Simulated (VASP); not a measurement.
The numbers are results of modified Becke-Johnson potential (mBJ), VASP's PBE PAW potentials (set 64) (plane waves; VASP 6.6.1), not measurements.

The input files of a VASP run:

POSCAR:
```
Sn
4.6030990
  1.0000000815   0.0000000000   0.0000000000
  0.0000000000   1.0000000815   0.0000000000
  0.0000000000   0.0000000000   1.4188860840
Sn
4
direct
  0.0000000000   0.0000000000   0.0000000000
  0.5000000000   0.0000000000   0.2500000000
  0.5000000000   0.5000000000   0.5000000000
  0.0000000000   0.5000000000   0.7500000000
```

### INCAR
```
SYSTEM=Sn
PREC=Accurate; ENCUT=400; LREAL=F
LASPH=T
EDIFF=1E-6; NELM=200; ALGO=Normal
LMAXMIX=4; LMIXTAU=T
ISMEAR=0; SIGMA=0.05
METAGGA=MBJ
ISIF=0
LWAVE=F; LCHARG=F; LORBIT=11
```

**KPOINTS**
```
Automatic mesh
0
Gamma
5 5 4
0 0 0
```

**KPOINTS_OPT**
```
k-points along high-symmetry lines
15
Line-mode
Reciprocal
  0.000000   0.000000   0.000000 ! GAMMA
  0.500000   0.500000   0.000000 ! S

  0.000000   0.000000   0.000000 ! GAMMA
  0.000000   0.000000   0.500000 ! Z

  0.000000   0.000000   0.000000 ! GAMMA
  0.500000   0.000000   0.000000 ! X

  0.000000   0.000000   0.000000 ! GAMMA
  0.000000   0.500000   0.000000 ! Y

  0.000000   0.000000   0.000000 ! GAMMA
  0.500000   0.000000   0.500000 ! U

  0.000000   0.000000   0.000000 ! GAMMA
  0.000000   0.500000   0.500000 ! T

  0.500000   0.500000   0.000000 ! S
  0.500000   0.500000   0.500000 ! R

  0.000000   0.000000   0.500000 ! Z
  0.500000   0.500000   0.500000 ! R
```

POTCAR, in this order: Sn_d (PBE.64 set). Program: vasp_std. Read from the step before: WAVECAR.

Output

OSZICAR:
```
       N       E                     dE             d eps       ncg     rms          rms(c)
DAV:   1     0.117537768997E+04    0.11754E+04   -0.25565E+00  1591   0.143E+01    0.134E+00
DAV:   2     0.117518968888E+04   -0.18800E+00   -0.15359E+00  1190   0.858E+00    0.193E+00
DAV:   3     0.117524377649E+04    0.54088E-01   -0.10229E-01  1951   0.158E+00    0.197E+00
DAV:   4     0.117487688801E+04   -0.36689E+00   -0.13689E-01  1350   0.314E+00    0.259E+00
DAV:   5     0.117607868330E+04    0.12018E+01   -0.23060E-01  1471   0.513E+00    0.560E-01
DAV:   6     0.117648258144E+04    0.40390E+00   -0.10884E-01  1247   0.299E+00    0.455E-01
DAV:   7     0.117657055089E+04    0.87969E-01   -0.16477E-02  1390   0.798E-01    0.658E-01
DAV:   8     0.117659989198E+04    0.29341E-01   -0.16996E-03  1406   0.220E-01    0.650E-01
DAV:   9     0.117653737204E+04   -0.62520E-01   -0.16715E-02  1445   0.123E+00    0.311E-01
DAV:  10     0.117659502152E+04    0.57649E-01   -0.19502E-03  1259   0.260E-01    0.336E-01
DAV:  11     0.117661283715E+04    0.17816E-01   -0.45125E-04  1351   0.212E-01    0.397E-01
DAV:  12     0.117649520092E+04   -0.11764E+00   -0.13013E-02  1640   0.135E+00    0.516E-02
DAV:  13     0.117648193410E+04   -0.13267E-01   -0.12044E-03  1594   0.371E-01    0.481E-02
DAV:  14     0.117647312865E+04   -0.88055E-02   -0.20706E-04  1425   0.153E-01    0.726E-02
DAV:  15     0.117650700838E+04    0.33880E-01   -0.38969E-04  1634   0.232E-01    0.799E-03
DAV:  16     0.117650981506E+04    0.28067E-02   -0.54650E-05  1215   0.519E-02    0.773E-03
DAV:  17     0.117650710776E+04   -0.27073E-02   -0.28017E-06  1081   0.174E-02    0.348E-03
DAV:  18     0.117650557338E+04   -0.15344E-02   -0.38448E-06  1001   0.603E-03    0.200E-03
DAV:  19     0.117650373807E+04   -0.18353E-02   -0.13346E-06   745   0.137E-02    0.210E-03
DAV:  20     0.117650392211E+04    0.18404E-03   -0.24616E-07   612   0.566E-03    0.961E-04
DAV:  21     0.117650418685E+04    0.26474E-03   -0.26476E-07   610   0.576E-03    0.723E-04
DAV:  22     0.117650406596E+04   -0.12089E-03   -0.10251E-07   612   0.201E-03    0.504E-04
DAV:  23     0.117650394191E+04   -0.12405E-03   -0.25901E-08   609   0.142E-03    0.504E-04
DAV:  24     0.117650379601E+04   -0.14590E-03   -0.22962E-08   607   0.121E-03    0.249E-04
DAV:  25     0.117650379293E+04   -0.30832E-05   -0.16057E-08   606   0.951E-04    0.268E-04
DAV:  26     0.117650367265E+04   -0.12027E-03   -0.99113E-09   606   0.111E-03    0.872E-05
DAV:  27     0.117650366434E+04   -0.83149E-05   -0.53260E-09   606   0.481E-04    0.830E-05
DAV:  28     0.117650366292E+04   -0.14133E-05   -0.17949E-09   606   0.318E-04    0.836E-05
DAV:  29     0.117650363048E+04   -0.32444E-04   -0.11515E-09   603   0.333E-04    0.398E-05
DAV:  30     0.117650362768E+04   -0.27977E-05   -0.52553E-10   603   0.163E-04    0.490E-05
DAV:  31     0.117650362073E+04   -0.69493E-05   -0.31146E-10   603   0.125E-04    0.487E-05
DAV:  32     0.117650363059E+04    0.98538E-05   -0.18442E-10   603   0.894E-05    0.529E-05
DAV:  33     0.117650362899E+04   -0.15975E-05   -0.12039E-10   603   0.670E-05    0.471E-05
DAV:  34     0.117650362582E+04   -0.31694E-05   -0.60624E-11   603   0.514E-05    0.399E-05
DAV:  35     0.117650362335E+04   -0.24713E-05   -0.42656E-11   603   0.420E-05    0.374E-05
DAV:  36     0.117650362329E+04   -0.57767E-07   -0.27124E-11   603   0.300E-05
   1 F= 0.11765036E+04 E0= 0.11765040E+04  d E =-.753838E-03
       N       E                     dE             ncg
       N       E                     dE             ncg
       N       E                     dE             ncg
       N       E                     dE             ncg
       N       E                     dE             ncg
       N       E                     dE             ncg
       N       E                     dE             ncg
```

**OUTCAR**
```
------------------------ aborting loop because EDIFF is reached ----------------------------------------
  volume of cell :      138.39
      direct lattice vectors                 reciprocal lattice vectors
     4.603099375  0.000000000  0.000000000     0.217244930  0.000000000  0.000000000
     0.000000000  4.603099375  0.000000000     0.000000000  0.217244930  0.000000000
     0.000000000  0.000000000  6.531273115     0.000000000  0.000000000  0.153109506
 POSITION                                       TOTAL-FORCE (eV/Angst)
 -----------------------------------------------------------------------------------
      0.00000      0.00000      0.00000        -0.000000      0.000000      0.000000
      2.30155      0.00000      1.63282        -0.000000     -0.000000      0.000000
      2.30155      2.30155      3.26564         0.000000     -0.000000     -0.000000
      0.00000      2.30155      4.89845        -0.000000      0.000000     -0.000000
 -----------------------------------------------------------------------------------
    total drift:                               -0.000000      0.000000     -0.000000
  FREE ENERGIE OF THE ION-ELECTRON SYSTEM (eV)
  ---------------------------------------------------
  free  energy   TOTEN  =      1176.5036232910 eV

  energy  without entropy=     1176.5043771295  energy(sigma->0) =     1176.50400021

     CMBJ =    1.0000

     CMBJA=   -0.0120

     CMBJB=    1.0230

     CMBJE=    0.5000

    CMBJ =    1.1966

 total charge

# of ion       s       p       d       tot
------------------------------------------
    1        1.030   1.242   9.967  12.238
    2        1.030   1.242   9.967  12.238
    3        1.030   1.242   9.967  12.238
    4        1.030   1.242   9.967  12.238
--------------------------------------------------
tot          4.118   4.967  39.868  48.954
```
(Selected blocks of OUTCAR.)

File OUTCAR:
```
 val. band max:        5.5449023335   @ k =   0.0000   0.0000   0.0000

 cond. band min:       6.0788951962   @ k =   0.4000   0.0000   0.5000


 Fermi energy:         5.5550294290

 k-point     1 :       0.0000    0.0000    0.0000
  band No.  band energies     occupation
      1     -16.6938      2.00000
      2     -16.6938      2.00000
      3     -16.6449      2.00000
      4     -16.6449      2.00000
      5     -16.6403      2.00000
      6     -16.5581      2.00000
      7     -16.5516      2.00000
      8     -16.5503      2.00000
      9     -16.5503      2.00000
     10     -16.4038      2.00000
     11     -16.4038      2.00000
     12     -16.3412      2.00000
     13     -16.3412      2.00000
     14     -16.2938      2.00000
     15     -16.2938      2.00000
     16     -16.2922      2.00000
     17     -16.2645      2.00000
     18     -16.2592      2.00000
     19     -16.2233      2.00000
     20     -16.2233      2.00000
     21      -4.9241      2.00000
     22      -1.8754      2.00000
     23      -1.8754      2.00000
     24       3.1170      2.00000
     25       3.1170      2.00000
     26       5.1795      2.00000
     27       5.5284      1.54902
     28       5.5449      1.22553
     29       5.5449      1.22546
     30       6.6905      0.00000
     31       6.6905      0.00000
     32       7.7588      0.00000
     33       7.7594      0.00000

 k-point     2 :       0.2000    0.0000    0.0000
  band No.  band energies     occupation
      1     -16.7080      2.00000
      2     -16.6933      2.00000
      3     -16.6591      2.00000
      4     -16.6516      2.00000
      5     -16.6379      2.00000
      6     -16.5507      2.00000
      7     -16.5424      2.00000
      8     -16.5284      2.00000
      9     -16.4979      2.00000
     10     -16.4143      2.00000
     11     -16.3984      2.00000
     12     -16.3939      2.00000
     13     -16.3414      2.00000
     14     -16.3178      2.00000
     15     -16.3134      2.00000
...
```

mBJ is a potential without an energy functional, so only the levels count. Unless said otherwise, spin-orbit coupling is left out, though it shifts the bands of the heavy elements here.

The compound is Sn in the diamond structure, grey tin, stable below 13 °C. This cell is almost unstrained: its c/a of 1.4189 is close to the √2 of the cubic crystal. Bands 28 and 29 touch at Γ and are both partly filled, so the gap is zero, and the printed band maximum and minimum don't enclose a true gap.
